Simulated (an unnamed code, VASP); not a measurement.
**Two plane-wave programs on CuF**

File POSCAR:

```
CuF
1.0
    2.7384616615      0.0000000000      0.0000000000
    0.0000000000      2.7384616615      0.0000000000
    0.0000000000      0.0000000000      2.7384616615
Cu F
1 1
Direct
    0.0000000000      0.0000000000      0.0000000000
    0.5000000000      0.5000000000      0.5000000000
```

File INCAR.step1:

```
PREC     = Accurate       # precision mode
ENCUT    = 520            # plane-wave cutoff, eV
ISMEAR   = -1             # smearing method
SIGMA    = 0.02           # smearing width, eV
LREAL    = False          # projectors in reciprocal space
LASPH    = True           # aspherical terms in the spheres
NELM     = 100            # most SCF steps
NBANDS   = 16             # bands
GGA      = PE             # functional
ALGO     = Normal         # electronic algorithm
EDIFF    = 1E-4           # SCF threshold, eV
LWAVE    = True           # write WAVECAR
LCHARG   = False          # write CHGCAR
```

INCAR.step2

```
PREC     = Accurate       # precision mode
ENCUT    = 520            # plane-wave cutoff, eV
EDIFF    = 1E-6           # SCF threshold, eV
ISMEAR   = -1             # smearing method
SIGMA    = 0.02           # smearing width, eV
LREAL    = False          # projectors in reciprocal space
LASPH    = True           # aspherical terms in the spheres
NELM     = 100            # most SCF steps
ALGO     = Normal         # electronic algorithm
ISIF     = 2              # what is computed and relaxed
LWAVE    = False          # write WAVECAR
LCHARG   = False          # write CHGCAR
METAGGA  = R2SCAN         # meta-GGA
LMIXTAU  = True         
NBANDS   = 16             # bands
ISTART   = 1
```

The input KPOINTS:

```
regular mesh
0
Gamma
  6 6 6
```

Input for the unnamed code:

```yaml
crystal:
  lattice:
    - [2.7384616615, 0.0, 0.0]
    - [0.0, 2.7384616615, 0.0]
    - [0.0, 0.0, 2.7384616615]
  atoms:
    - { symbol: Cu, position: [0.0, 0.0, 0.0] }
    - { symbol: F, position: [0.5, 0.5, 0.5] }
kpoints:
  mp_grid: { grid: [6, 6, 6] }
hamiltonian:
  xc: r2scan
scf:
  occupations: { method: fermi_dirac, width: 0.02 }
  n_extra_bands: 4
output:
  forces: true
  stress: true
  eigenvalues: true
```

Alike in both runs: task single point; functional r2SCAN; k mesh 6 × 6 × 6; occupations fermi-dirac, width 0.02 eV; no spin polarisation.

|  | VASP | unnamed code |
| --- | --- | --- |
| version | VASP 6.6.1 | unnamed code |
| potentials or method | VASP PAW PBE potentials, release 64 (Cu, F) | plane waves |
| plane-wave cutoff (eV) | 520 | 500 |
| valence electrons in the cell | 18 | 26 |

```csv
,VASP,unnamed code,unnamed code less VASP
pressure (GPa),0.1,0.3,+0.22
```

The two sets of potentials don't hold the same shells in valence.

Caveats: the k mesh is coarse (spacing up to 0.38 Å⁻¹), so the values aren't converged; the PAW data sets were made with another functional, which shifts forces and pressure a little (VASP); the run has no spin polarisation; semilocal functionals often make such compounds metallic where correlation or magnetic order opens a gap, which also shifts bond lengths. With open d or f shells a metallic result of r2SCAN can be an artefact of self-interaction; +U or a hybrid may open a gap.

Time and hardware:

|  | unnamed code | VASP |
| --- | --- | --- |
| wall time | 3.2 s | not given |
| run on | 4 threads | 1 core |
| processor | not recorded | Intel Xeon 6975P-C (Granite Rapids) |
| launch command | `dft run input.yaml --threads 4 --pin off --max-ram 3686MiB --backend cpu --events-out ev --progress --plain --runs-dir out` | `mpirun -np 1 vasp_std > vasp.out` |

Each time is that of a single run on a shared host, so it is rough. A run may also have computed things that aren't shown. The unnamed code was a development build. These times show the scale of the cost.
